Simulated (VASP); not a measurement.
Data:

```yaml
crystal:
  lattice:
    - [2.94083, 0.00000, 0.00000]
    - [-1.47042, 2.54683, 0.00000]
    - [0.00000, 0.00000, 3.04774]
  atoms:
    - { symbol: Mn, position: [0.00000, 0.00000, 0.00000] }
    - { symbol: B, position: [0.33333, 0.66667, 0.50000] }
    - { symbol: B, position: [0.66667, 0.33333, 0.50000] }
```

Method: PBEsol GGA, VASP's PBE PAW potentials (set 64) (plane waves; VASP). Numerical set-up: 240 eV cut-off, 3×3×3 Γ-centred mesh shifted by (0.5, 0.5, 0.5), first-order Methfessel-Paxton smearing of 0.14 eV, potentials Mn_pv B.

At this cut-off the stress carries a Pulay error, which pulls relaxed volumes low.

**Question.** Give the stress tensor in GPa (positive for a compressed cell).

**Answer.** 
```
-41.91    0.00    0.00
  0.00  -41.91    0.00
  0.00    0.00  -44.57
```
The pressure is its mean diagonal, -42.80 GPa.

The structure comes from a computed database's MnB2 entry (P6/mmm); how it stands against other phases isn't given here. The cell was not relaxed at this level. The k-mesh is coarse (spacing up to 0.82 per Å, 2π included), so the numbers may not be converged in it. The run is not spin-polarised, so no magnetic state was tried. The electron count is odd and the run is not spin-polarised, which forces a metal.
